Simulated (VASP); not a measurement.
# MoRu (Fd-3m) in VASP: single point with PBE

Aim: the single point of MoRu with PBE.

Program: VASP 6.6.1. These are calculated values, not measurements. Logs are shortened: lines on timing, memory, paths and dates and some standing lists are left out, and cuts for length are marked.

### 1 The cell of the first run

Symmetry: Fd-3m, No. 227, cubic system. Conventional cell: a = 6.212 Å, b = 6.212 Å, c = 6.212 Å, α = 90.00°, β = 90.00°, γ = 90.00°. Mo (site symmetry -43m) has 4 Mo at 2.69 Å and 10 Ru at 2.69 to 3.11 Å within 3.5 Å. Ru (site symmetry -43m) has 10 Mo at 2.69 to 3.11 Å and 4 Ru at 2.69 Å within 3.5 Å.

The cell was generated, and may not be a known phase.

### 2 Single point, PBE, collinear spin, ferromagnetic start

INCAR

```
SYSTEM = MoRu
PREC = Accurate
ENCUT = 500
EDIFF = 1E-6
ISMEAR = 0
SIGMA = 0.1
LREAL = .False.
LASPH = .True.
NELM = 200
ALGO = Normal
ISIF = 2
LWAVE = .False.
LCHARG = .False.
ISPIN = 2
MAGMOM = 1 1 1 1
LORBIT = 11
LMAXMIX = 4
GGA = PE
NBANDS = 40
GGA_COMPAT = .False.
```

KPOINTS

```
Automatic mesh
0
Gamma
  6 6 6
  0 0 0
```

POSCAR

```
MoRu
1.0
    0.0000000000      3.1059324845      3.1059324845
    3.1059324845      0.0000000000      3.1059324845
    3.1059324845      3.1059324845      0.0000000000
Mo Ru
2 2
Direct
    0.7500000000      0.7500000000      0.7500000000
    0.5000000000      0.5000000000      0.5000000000
    0.0000000000      0.0000000000      0.0000000000
    0.2500000000      0.2500000000      0.2500000000
```

Potentials or basis: VASP PAW PBE potentials, release 64 (Mo_sv, Ru_pv).

The run is started by

```bash
> cat potpaw_PBE.64/Mo_sv/POTCAR potpaw_PBE.64/Ru_pv/POTCAR > POTCAR
> mpirun -np 1 vasp_std > vasp.out
```

OUTCAR:

```text
SYSTEM = MoRu
   PREC = Accurate
   ENCUT = 500
   EDIFF = 1E-6
   ISMEAR = 0
   LREAL = .False.
   LASPH = .True.
   NELM = 200
   ISIF = 2
   ISPIN = 2
   LORBIT = 11
   GGA = PE

 ion  position               nearest neighbor table
   1  0.750  0.750  0.750-   2 2.69   2 2.69   2 2.69   3 2.69   3 2.69   3 2.69   3 2.69   2 2.69
                             4 3.11   4 3.11   4 3.11   4 3.11   4 3.11   4 3.11
   2  0.500  0.500  0.500-   4 2.69   4 2.69   4 2.69   1 2.69   1 2.69   1 2.69   4 2.69   1 2.69
                             3 3.11   3 3.11   3 3.11   3 3.11   3 3.11   3 3.11
   3  0.000  0.000  0.000-   1 2.69   1 2.69   1 2.69   4 2.69   4 2.69   4 2.69   4 2.69   1 2.69
                             2 3.11   2 3.11   2 3.11   2 3.11   2 3.11   2 3.11
   4  0.250  0.250  0.250-   3 2.69   3 2.69   3 2.69   2 2.69   2 2.69   2 2.69   3 2.69   2 2.69
                             1 3.11   1 3.11   1 3.11   1 3.11   1 3.11   1 3.11

  LATTYP: Found a face centered cubic cell.
 ALAT       =     6.2118649690

  Lattice vectors:

 A1 = (   0.0000000000,   3.1059324845,   3.1059324845)
 A2 = (   3.1059324845,   0.0000000000,   3.1059324845)
 A3 = (   3.1059324845,   3.1059324845,   0.0000000000)

Analysis of symmetry for initial positions (statically):
=====================================================================
 Subroutine PRICEL returns:
 Original cell was already a primitive cell.

 Routine SETGRP: Setting up the symmetry group for a
 face centered cubic supercell.

 Subroutine GETGRP returns: Found 48 space group operations
 (whereof 24 operations were pure point group operations)
 out of a pool of 48 trial point group operations.

The static configuration has the point symmetry T_d .
 The point group associated with its full space group is O_h .

Analysis of symmetry for dynamics (positions and initial velocities):
=====================================================================
 Subroutine PRICEL returns:
 Original cell was already a primitive cell.

 Routine SETGRP: Setting up the symmetry group for a
 face centered cubic supercell.

 Subroutine GETGRP returns: Found 48 space group operations
 (whereof 24 operations were pure point group operations)
 out of a pool of 48 trial point group operations.

The dynamic configuration has the point symmetry T_d .
 The point group associated with its full space group is O_h .

Analysis of structural, dynamic, and magnetic symmetry:
=====================================================================
 Subroutine PRICEL returns:
 Original cell was already a primitive cell.

 Routine SETGRP: Setting up the symmetry group for a
 face centered cubic supercell.

 Subroutine GETGRP returns: Found 48 space group operations
 (whereof 24 operations were pure point group operations)
 out of a pool of 48 trial point group operations.

The overall configuration has the point symmetry T_d .
 The point group associated with its full space group is O_h .

 Subroutine INISYM returns: Found 48 space group operations
 (whereof 24 operations are pure point group operations),
 and found     1 'primitive' translations

----------------------------------------------------------------------------------------

                                     Primitive cell

  volume of cell :      59.9247

  direct lattice vectors                    reciprocal lattice vectors
     0.000000000  3.105932484  3.105932484    -0.160982250  0.160982250  0.160982250
     3.105932484  0.000000000  3.105932484     0.160982250 -0.160982250  0.160982250
     3.105932484  3.105932484  0.000000000     0.160982250  0.160982250 -0.160982250

  length of vectors
     4.392451843  4.392451843  4.392451843     0.278829436  0.278829436  0.278829436

  position of ions in fractional coordinates (direct lattice)
     0.750000000  0.750000000  0.750000000
     0.500000000  0.500000000  0.500000000
     0.000000000  0.000000000  0.000000000
     0.250000000  0.250000000  0.250000000

  ion indices of the primitive-cell ions
   primitive index   ion index
                 1           1
                 2           2
                 3           3
                 4           4

----------------------------------------------------------------------------------------
[... 27 lines left out ...]
  0.000000  0.000000  0.000000      1.000000
  0.166667  0.000000  0.000000      8.000000
  0.333333  0.000000  0.000000      8.000000
  0.500000  0.000000  0.000000      4.000000
  0.166667  0.166667  0.000000      6.000000
  0.333333  0.166667  0.000000     24.000000
[... 8 lines left out ...]
 -0.333333  0.333333  0.166667     24.000000
 -0.333333  0.500000  0.166667     12.000000
   k-points           NKPTS =     16   k-points in BZ     NKDIM =     16   number of bands    NBANDS=     40
   number of dos      NEDOS =    301   number of ions     NIONS =      4
   total plane-waves  NPLWV =  32768
   dimension x,y,z NGX =    32 NGY =   32 NGZ =   32
   dimension x,y,z NGXF=    64 NGYF=   64 NGZF=   64
   ions per type =               2   2
   NGX,Y,Z   is equivalent  to a cutoff of  12.11, 12.11, 12.11 a.u.
   NGXF,Y,Z  is equivalent  to a cutoff of  24.22, 24.22, 24.22 a.u.
 SYSTEM =  MoRu
   PREC   = accura    normal or accurate (medium, high low for compatibility)
   ISTART =      0    job   : 0-new  1-cont  2-samecut
   ICHARG =      2    charge: 1-file 2-atom 10-const
   ISPIN  =      2    spin polarized calculation?
   LNONCOLLINEAR =      F non collinear calculations
   LSORBIT =      F    spin-orbit coupling
   LASPH  =      T    aspherical Exc in radial PAW
   ENCUT  =  500.0 eV  36.75 Ry    6.06 a.u.   8.01  8.01  8.01*2*pi/ulx,y,z
   NELM   =    200;   NELMIN=  2; NELMDL= -5     # of ELM steps
   EDIFF  = 0.1E-05   stopping-criterion for ELM
   LREAL  =      F    real-space projection
   EDIFFG = 0.1E-04   stopping-criterion for IOM
   NSW    =      0    number of steps for IOM
   IBRION =     -1    ionic relax: 0-MD 1-quasi-New 2-CG
   NFREE  =      0    steps in history (QN), initial steepest desc. (CG)
   ISIF   =      2    stress and relaxation
   ISYM   =      2    0-nonsym 1-usesym 2-fastsym
   POTIM  = 0.5000    time-step for ionic-motion
   TEBEG  =    0.0;   TEEND  =   0.0 temperature during run
   PSTRESS=    0.0 pullay stress
   NELECT =      56.0000    total number of electrons
   NUPDOWN=      -1.0000    fix difference up-down
   EMIN   =  10.00;   EMAX   =-10.00  energy-range for DOS
   EFERMI =   0.00;   METHOD = LEGACY
   ISMEAR =     0;   SIGMA  =   0.10  broadening in eV -4-tet -1-fermi 0-gaus
   EFERMI_NEDOS =   21; number of points for ismear=-14 and -15
   IALGO  =     38    algorithm
   IMIX   =      4    mixing-type and parameters
     AMIX     =   0.40;   BMIX     =  1.00
     AMIX_MAG =   1.60;   BMIX_MAG =  1.00
  volume/ion in A,a.u.               =      14.98       101.10
  Fermi-wavevector in a.u.,A,eV,Ry     =   1.600548  3.024598 34.854798  2.561755
  Thomas-Fermi vector in A             =   2.697667
   LORBIT       =     11    0 simple, 1 ext, 2 COOP (PROOUT), +10 PAW based schemes
   GGA     = PE    functional components
   LHFCALC =     F    Hartree Fock is set to
   AEXX    =    0.0000 exact exchange contribution
   IVDW    =     0    specifies the selected vdW correction
   LEPSILON=     F    determine dielectric tensor
   LRPA    =     F    only Hartree local field effects (RPA)
 spin polarized calculation
 Gauss-broadening in eV      SIGMA  =   0.10
  energy-cutoff  :      500.00
  volume of cell :       59.92
 maximum number of plane-waves:      1536
   NGX = 17   NGY = 17   NGZ = 17

 number of electron      55.9999996 magnetization       1.3701522

 Free energy of the ion-electron system (eV)
  ---------------------------------------------------
  ext. energy  EPLUGINS =         0.00000000
  ---------------------------------------------------
  free energy    TOTEN  =       -39.19625118 eV

  energy without entropy =      -39.17319880  energy(sigma->0) =      -39.18472499

 E-fermi :  12.3341     XC(G=0): -13.5713

 val. band max:       12.3149080223   @ k =   0.3333   0.0000   0.0000
 cond. band min:      12.3443676308   @ k =  -0.3333   0.3333   0.1667
 fundamental gap:      0.0294596085
 Fermi energy:        12.3341455744

 spin component 1

 k-point     1 :       0.0000    0.0000    0.0000
  band No.  band energies     occupation
      1     -48.9531      1.00000
      2     -48.6896      1.00000
      3     -30.9042      1.00000
      4     -30.9042      1.00000
      5     -30.9042      1.00000
      6     -30.6333      1.00000
[... 677 lines left out ...]
     39      22.5801      0.00000
     40      22.5801      0.00000
 Fermi energy:        12.3341455744

 spin component 2

 k-point     1 :       0.0000    0.0000    0.0000
  band No.  band energies     occupation
      1     -48.9475      1.00000
      2     -48.6841      1.00000
      3     -30.3846      1.00000
      4     -30.3846      1.00000
      5     -30.3846      1.00000
      6     -30.1096      1.00000
[... 677 lines left out ...]
     39      23.4283      0.00000
     40      23.4293      0.00000

------------------------ aborting loop because EDIFF is reached ----------------------------------------

  FORCE on cell =-STRESS in cart. coord.  units (eV):
  Direction    XX          YY          ZZ          XY          YZ          ZX
  --------------------------------------------------------------------------------------
  -------------------------------------------------------------------------------------
  Total        0.3018626      0.3018626      0.3018626      0.0000000      0.0000000     -0.0000000
  in kB        8.0707507      8.0707507      8.0707507      0.0000000      0.0000000     -0.0000000
  external PRESSURE =       8.0707507 kB  Pullay stress =       0.0000000 kB

 VOLUME and BASIS-vectors are now :
 -----------------------------------------------------------------------------
  energy-cutoff  :      500.00
  volume of cell :       59.92
      direct lattice vectors                 reciprocal lattice vectors
     0.000000000  3.105932484  3.105932484    -0.160982250  0.160982250  0.160982250
     3.105932484  0.000000000  3.105932484     0.160982250 -0.160982250  0.160982250
     3.105932484  3.105932484  0.000000000     0.160982250  0.160982250 -0.160982250

 POSITION                                       TOTAL-FORCE (eV/Angst)
 -----------------------------------------------------------------------------------
      4.65890      4.65890      4.65890        -0.000000     -0.000000     -0.000000
      3.10593      3.10593      3.10593         0.000000      0.000000      0.000000
      0.00000      0.00000      0.00000        -0.000000     -0.000000     -0.000000
      1.55297      1.55297      1.55297         0.000000     -0.000000      0.000000
 -----------------------------------------------------------------------------------
    total drift:                                0.000000     -0.000000      0.000000

  FREE ENERGIE OF THE ION-ELECTRON SYSTEM (eV)
  ---------------------------------------------------
  free  energy   TOTEN  =       -39.1962511751 eV

  energy  without entropy=      -39.1731988022  energy(sigma->0) =      -39.18472499

 total charge

# of ion       s       p       d       tot
------------------------------------------
    1        2.379   6.190   3.887  12.456
    2        2.379   6.190   3.887  12.456
    3        0.388   6.287   5.945  12.620
    4        0.388   6.287   5.945  12.620
--------------------------------------------------
tot          5.533  24.954  19.665  50.152

 magnetization (x)

# of ion       s       p       d       tot
------------------------------------------
    1        0.002  -0.004   0.007   0.005
    2        0.002  -0.004   0.007   0.005
    3        0.002   0.005   0.657   0.664
    4        0.002   0.005   0.657   0.664
--------------------------------------------------
tot          0.008   0.003   1.327   1.339
```

Wall time 57 s (1 thread of Intel Xeon (Emerald Rapids), shared host); peak memory 0.23 GiB.

Results:

```
Free energy                                           : -39.1963 eV
Pressure                                              : 0.8 GPa
Net moment                                            : 1.37 μB per cell
Site moments                                          : Mo +0.01; Ru +0.66 μB
Valence electrons inside the program's atomic spheres : Mo 12.46; Ru 12.62
```

Levels at points of the mesh, in eV from the Fermi level:
Spin up:
| k point | band 25 | band 26 | band 27 | band 28 | band 29 | band 30 | band 31 | band 32 |
| --- | --- | --- | --- | --- | --- | --- | --- | --- |
| (0.00, 0.00, 0.00) | -1.96 | -1.96 | -0.29 | -0.29 | 1.24 | 1.24 | 2.21 | 2.21 |
| (0.50, 0.00, 0.00) | -3.15 | -3.13 | -0.15 | -0.15 | 0.58 | 0.58 | 1.47 | 1.47 |
| (0.50, 0.50, 0.00) | -1.28 | -1.28 | -0.43 | -0.43 | 0.70 | 0.70 | 1.26 | 1.26 |
Spin down:
```csv
k point,band 24,band 25,band 26,band 27,band 28,band 29,band 30,band 31
"(0.00, 0.00, 0.00)",-1.86,-1.86,-1.86,0.39,0.39,1.57,1.57,2.21
"(0.50, 0.00, 0.00)",-3.05,-3.04,-3.04,0.39,0.39,0.92,0.92,1.54
"(0.50, 0.50, 0.00)",-1.31,-1.16,-1.16,-0.09,-0.09,0.99,0.99,1.44
```
